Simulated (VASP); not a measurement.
# Lu6FeSb2 (P1) in VASP: single point with PBE

Aim: the single point of Lu6FeSb2 with PBE.

Program: VASP 6.6.1. These are calculated values, not measurements. Logs are shortened: lines on timing, memory, paths and dates and some standing lists are left out, and cuts for length are marked.

## Step 1: The cell of the first run

The typed cell holds 9 atoms: a = 7.991 Å, b = 7.635 Å, c = 4.004 Å, α = 88.75°, β = 91.57°, γ = 118.22°.

## Step 2: Single point, PBE

File INCAR:

```
PREC = Accurate ; ENCUT = 520
EDIFF = 1E-6 ; ISMEAR = -1
SIGMA = 0.1 ; LREAL = F
LASPH = T ; NELM = 100
ALGO = Normal ; ISIF = 2
LWAVE = F ; LCHARG = F
GGA = PE ; NBANDS = 94
LUSENCCL = F
```

File KPOINTS:

```
Automatic mesh
0
Gamma
  3 3 5
  0 0.5 0.5
```

File POSCAR:

```
Lu6FeSb2
1.0
    7.9868230000      0.2257660000     -0.1086320000
   -3.7978920000      6.6230720000      0.0844550000
   -0.0559560000      0.0179260000      4.0036830000
Lu Sb Fe
6 2 1
Direct
    0.5908330000      0.9972160000      0.5070360000
    0.3844240000      0.3894920000      0.5025490000
    0.9897640000      0.6091980000      0.4974590000
    0.2361450000      0.9694080000      0.9631410000
    0.7695530000      0.7839920000      0.9890750000
    0.9911280000      0.2377440000      0.9946180000
    0.3148130000      0.6594050000      0.0024390000
    0.6638990000      0.3317050000      0.0290960000
    0.0022780000      0.0158360000      0.4780620000
```

Potentials or basis: VASP PAW PBE potentials, release 64 (Lu, Sb, Fe).

Run with:

```
> cat potpaw_PBE.64/Lu/POTCAR potpaw_PBE.64/Sb/POTCAR potpaw_PBE.64/Fe/POTCAR > POTCAR
> mpirun -np 1 vasp_std > vasp.out
```

OUTCAR:

```text
PREC = Accurate
   ENCUT = 520
   EDIFF = 1E-6
   ISMEAR = -1
   LREAL = F
   LASPH = T
   NELM = 100
   ISIF = 2
   GGA = PE

 ion  position               nearest neighbor table
   1  0.591  0.997  0.507-   8 2.99   8 3.16   7 3.18   7 3.19   5 3.21   9 3.23   4 3.33   5 3.39
                             6 3.42   4 3.45   6 3.53
   2  0.384  0.389  0.503-   9 3.04   7 3.07   7 3.14   8 3.16   8 3.20   4 3.37   6 3.42   6 3.45
                             4 3.60   5 3.67   5 3.75
   3  0.990  0.609  0.497-   9 3.06   8 3.08   7 3.13   4 3.13   7 3.18   8 3.27   4 3.30   5 3.31
                             5 3.36   6 3.43   6 3.52
   4  0.236  0.969  0.963-   7 2.72   9 2.79   9 2.96   3 3.13   8 3.23   3 3.30   5 3.31   1 3.33
                             2 3.37   6 3.44   1 3.45   2 3.60
   5  0.770  0.784  0.989-   9 2.70   9 2.78   6 3.06   8 3.14   1 3.21   7 3.29   3 3.31   4 3.31
                             3 3.36   1 3.39   2 3.67   2 3.75
   6  0.991  0.238  0.995-   9 2.57   9 2.73   8 3.03   7 3.03   5 3.06   2 3.42   1 3.42   3 3.43
                             4 3.44   2 3.45   3 3.52   1 3.53
   7  0.315  0.659  0.002-   4 2.72   6 3.03   2 3.07   3 3.13   2 3.14   1 3.18   3 3.18   1 3.19
                             5 3.29
   8  0.664  0.332  0.029-   1 2.99   6 3.03   3 3.08   5 3.14   2 3.16   1 3.16   2 3.20   4 3.23
                             3 3.27
   9  0.002  0.016  0.478-   6 2.57   5 2.70   6 2.73   5 2.78   4 2.79   4 2.96   2 3.04   3 3.06
                             1 3.23

  LATTYP: Found a triclinic cell.
 ALAT       =     8.5434411583
 B/A-ratio  =     0.4686769719
 C/A-ratio  =     0.9397084824
 COS(alpha) =     0.0064834805
 COS(beta)  =     0.4323918110
 COS(gamma) =     0.4491098178

  Lattice vectors:

 A1 = (   3.7419360000,  -6.6051460000,   3.9192280000)
 A2 = (  -0.0559560000,   0.0179260000,   4.0036830000)
 A3 = (  -4.1889310000,  -6.8488380000,   0.0241770000)

Analysis of symmetry for initial positions (statically):
=====================================================================
 Subroutine PRICEL returns:
 Original cell was already a primitive cell.

 Routine SETGRP: Setting up the symmetry group for a
 triclinic supercell.

 Subroutine GETGRP returns: Found  1 space group operations
 (whereof  1 operations were pure point group operations)
 out of a pool of  2 trial point group operations.

The static configuration has the point symmetry C_1 .

Analysis of symmetry for dynamics (positions and initial velocities):
=====================================================================
 Subroutine PRICEL returns:
 Original cell was already a primitive cell.

 Routine SETGRP: Setting up the symmetry group for a
 triclinic supercell.

 Subroutine GETGRP returns: Found  1 space group operations
 (whereof  1 operations were pure point group operations)
 out of a pool of  2 trial point group operations.

The dynamic configuration has the point symmetry C_1 .

 Subroutine INISYM returns: Found  1 space group operations
 (whereof  1 operations are pure point group operations),
 and found     1 'primitive' translations

----------------------------------------------------------------------------------------

                                     Primitive cell

  volume of cell :     215.1709

  direct lattice vectors                    reciprocal lattice vectors
     7.986823000  0.225766000 -0.108632000     0.123228398  0.070645376  0.001405950
    -3.797892000  6.623072000  0.084455000    -0.004209876  0.148582486 -0.000724098
    -0.055956000  0.017926000  4.003683000     0.003432363 -0.001217425  0.249823446

  length of vectors
     7.990751706  7.635194759  4.004114132     0.142049231  0.148643878  0.249849990

  position of ions in fractional coordinates (direct lattice)
     0.590833000  0.997216000  0.507036000
     0.384424000  0.389492000  0.502549000
     0.989764000  0.609198000  0.497459000
     0.236145000  0.969408000  0.963141000
     0.769553000  0.783992000  0.989075000
     0.991128000  0.237744000  0.994618000
     0.314813000  0.659405000  0.002439000
     0.663899000  0.331705000  0.029096000
     0.002278000  0.015836000  0.478062000

  ion indices of the primitive-cell ions
   primitive index   ion index
                 1           1
                 2           2
                 3           3
                 4           4
                 5           5
                 6           6
                 7           7
                 8           8
                 9           9

----------------------------------------------------------------------------------------

 KPOINTS: Automatic mesh

Automatic generation of k-mesh.
 Grid dimensions read from file:
 generate k-points for:    3    3    5

 Generating k-lattice:

  Cartesian coordinates                     Fractional coordinates (reciprocal lattice)
     0.041076133  0.023548459  0.000468650     0.333333333  0.000000000  0.000000000
    -0.001403292  0.049527495 -0.000241366    -0.000000000  0.333333333 -0.000000000
     0.000686473 -0.000243485  0.049964689     0.000000000  0.000000000  0.200000000

  Length of vectors
     0.047349744  0.049547959  0.049969998

  Shift w.r.t. Gamma in fractional coordinates (k-lattice)
     0.000000000  0.500000000  0.500000000

 Subroutine IBZKPT returns following result:
 ===========================================

 Found     23 irreducible k-points:

 Following reciprocal coordinates:
            Coordinates               Weight
  0.000000  0.166667  0.100000      2.000000
  0.333333  0.166667  0.100000      2.000000
 -0.333333  0.166667  0.100000      2.000000
  0.000000  0.500000  0.100000      2.000000
  0.333333  0.500000  0.100000      2.000000
 -0.333333  0.500000  0.100000      2.000000
[... 15 lines left out ...]
  0.000000  0.500000  0.500000      1.000000
  0.333333  0.500000  0.500000      2.000000
   k-points           NKPTS =     23   k-points in BZ     NKDIM =     23   number of bands    NBANDS=     94
   number of dos      NEDOS =    301   number of ions     NIONS =      9
   total plane-waves  NPLWV = 108000
   dimension x,y,z NGX =    60 NGY =   60 NGZ =   30
   dimension x,y,z NGXF=   120 NGYF=  120 NGZF=   60
   ions per type =               6   2   1
   NGX,Y,Z   is equivalent  to a cutoff of  12.48, 13.06, 12.46 a.u.
   NGXF,Y,Z  is equivalent  to a cutoff of  24.97, 26.13, 24.91 a.u.
 SYSTEM =  unknown system
   PREC   = accura    normal or accurate (medium, high low for compatibility)
   ISTART =      0    job   : 0-new  1-cont  2-samecut
   ICHARG =      2    charge: 1-file 2-atom 10-const
   ISPIN  =      1    spin polarized calculation?
   LNONCOLLINEAR =      F non collinear calculations
   LSORBIT =      F    spin-orbit coupling
   LASPH  =      T    aspherical Exc in radial PAW
   ENCUT  =  520.0 eV  38.22 Ry    6.18 a.u.  14.86 14.20  7.44*2*pi/ulx,y,z
   NELM   =    100;   NELMIN=  2; NELMDL= -5     # of ELM steps
   EDIFF  = 0.1E-05   stopping-criterion for ELM
   LREAL  =      F    real-space projection
   EDIFFG = 0.1E-04   stopping-criterion for IOM
   NSW    =      0    number of steps for IOM
   IBRION =     -1    ionic relax: 0-MD 1-quasi-New 2-CG
   NFREE  =      0    steps in history (QN), initial steepest desc. (CG)
   ISIF   =      2    stress and relaxation
   ISYM   =      2    0-nonsym 1-usesym 2-fastsym
   POTIM  = 0.5000    time-step for ionic-motion
   TEBEG  =    0.0;   TEEND  =   0.0 temperature during run
   PSTRESS=    0.0 pullay stress
   NELECT =     168.0000    total number of electrons
   NUPDOWN=      -1.0000    fix difference up-down
   EMIN   =  10.00;   EMAX   =-10.00  energy-range for DOS
   EFERMI =   0.00;   METHOD = LEGACY
   ISMEAR =    -1;   SIGMA  =   0.10  broadening in eV -4-tet -1-fermi 0-gaus
   EFERMI_NEDOS =   21; number of points for ismear=-14 and -15
   IALGO  =     38    algorithm
   IMIX   =      4    mixing-type and parameters
     AMIX     =   0.40;   BMIX     =  1.00
     AMIX_MAG =   1.60;   BMIX_MAG =  1.00
  volume/ion in A,a.u.               =      23.91       161.34
  Fermi-wavevector in a.u.,A,eV,Ry     =   1.507475  2.848714 30.918973  2.272480
  Thomas-Fermi vector in A             =   2.618056
   LORBIT       =      0    0 simple, 1 ext, 2 COOP (PROOUT), +10 PAW based schemes
   GGA     = PE    functional components
   LHFCALC =     F    Hartree Fock is set to
   AEXX    =    0.0000 exact exchange contribution
   IVDW    =     0    specifies the selected vdW correction
   LEPSILON=     F    determine dielectric tensor
   LRPA    =     F    only Hartree local field effects (RPA)
 non-spin polarized calculation
  energy-cutoff  :      520.00
  volume of cell :      215.17
 maximum number of plane-waves:      5815
   NGX = 29   NGY = 29   NGZ = 15

 number of electron     168.0000002 magnetization

 Free energy of the ion-electron system (eV)
  ---------------------------------------------------
  ext. energy  EPLUGINS =         0.00000000
  ---------------------------------------------------
  free energy    TOTEN  =       -47.65651564 eV

  energy without entropy =      -47.39958474  energy(sigma->0) =      -47.52805019

 E-fermi :   4.5039     XC(G=0): -11.1774

 val. band max:        4.4765562072   @ k =   0.0000   0.1667   0.3000
 cond. band min:       4.5067332586   @ k =   0.3333  -0.1667   0.1000
 fundamental gap:      0.0301770514
 Fermi energy:         4.5039357086

 k-point     1 :       0.0000    0.1667    0.1000
  band No.  band energies     occupation
      1     -51.9664      2.00000
      2     -51.9083      2.00000
      3     -51.8625      2.00000
      4     -51.4359      2.00000
      5     -51.3198      2.00000
      6     -51.2346      2.00000
[... 86 lines left out ...]
     93       6.7291      0.00000
     94       6.7438      0.00000

 k-point     2 :       0.3333    0.1667    0.1000
  band No.  band energies     occupation
      1     -51.9664      2.00000
      2     -51.9083      2.00000
      3     -51.8625      2.00000
      4     -51.4360      2.00000
      5     -51.3198      2.00000
      6     -51.2346      2.00000
[... 2123 lines left out ...]
     93       6.9518      0.00000
     94       7.2693      0.00000

------------------------ aborting loop because EDIFF is reached ----------------------------------------

  FORCE on cell =-STRESS in cart. coord.  units (eV):
  Direction    XX          YY          ZZ          XY          YZ          ZX
  --------------------------------------------------------------------------------------
  -------------------------------------------------------------------------------------
  Total        4.2463339      9.5992885      4.3765482     -4.8181551     -1.0828078      2.4386016
  in kB       31.6184926     71.4769590     32.5880770    -35.8763125     -8.0626607     18.1579944
  external PRESSURE =      45.2278429 kB  Pullay stress =       0.0000000 kB

 VOLUME and BASIS-vectors are now :
 -----------------------------------------------------------------------------
  energy-cutoff  :      520.00
  volume of cell :      215.17
      direct lattice vectors                 reciprocal lattice vectors
     7.986823000  0.225766000 -0.108632000     0.123228398  0.070645376  0.001405950
    -3.797892000  6.623072000  0.084455000    -0.004209876  0.148582486 -0.000724098
    -0.055956000  0.017926000  4.003683000     0.003432363 -0.001217425  0.249823446

 POSITION                                       TOTAL-FORCE (eV/Angst)
 -----------------------------------------------------------------------------------
      0.90319      6.74711      2.05005         0.361000     -0.104449     -0.194634
      1.56296      2.67543      2.00318         0.125162     -0.297038     -0.068547
      5.56357      4.26713      1.93560        -0.205455     -0.330891     -0.113129
     -1.84955      6.49104      3.91233        -1.922429      2.281183      0.558714
      3.11342      5.38390      3.94256        -0.023115     -0.693547      0.071798
      6.95738      1.81619      3.89455         0.146644      0.230840     -0.159829
      0.00987      4.43840      0.03126         1.668005     -0.849316      0.070493
      4.04104      2.34731      0.07238        -0.719104      0.156554     -0.550936
     -0.06870      0.11397      1.91510         0.569293     -0.393336      0.386070
 -----------------------------------------------------------------------------------
    total drift:                               -0.001206     -0.000692      0.001236

  FREE ENERGIE OF THE ION-ELECTRON SYSTEM (eV)
  ---------------------------------------------------
  free  energy   TOTEN  =       -47.6565156368 eV

  energy  without entropy=      -47.3995847437  energy(sigma->0) =      -47.52805019
```

It took 5.4 min on 1 × NVIDIA H100 80GB with 1 thread of AMD EPYC 7R13 (Zen 3), shared host; peak memory 1.6 GiB.

What came out:

```yaml
Free_energy: -47.6565 eV
Pressure: 4.5 GPa
Largest_force: 3.035 eV/Å
Band_gap_on_the_k_mesh: zero (band 84 reaches 4.68 eV, above the bottom of band 85 at 4.33 eV)
```

Forces on the atoms (eV/Å):
```
Lu   0.361 -0.104 -0.195
Lu   0.125 -0.297 -0.069
Lu  -0.205 -0.331 -0.113
Lu  -1.922  2.281  0.559
Lu  -0.023 -0.694  0.072
Lu   0.147  0.231 -0.160
Sb   1.668 -0.849  0.070
Sb  -0.719  0.157 -0.551
Fe   0.569 -0.393  0.386
```

Caveat: spin-orbit coupling is left out, which moves the levels of the heavy elements; forces of over 1 eV/Å act on the atoms, so gaps and moduli don't describe the material at rest. Spin polarisation is off, so any magnetic state and its effect on volume and gap are missing.
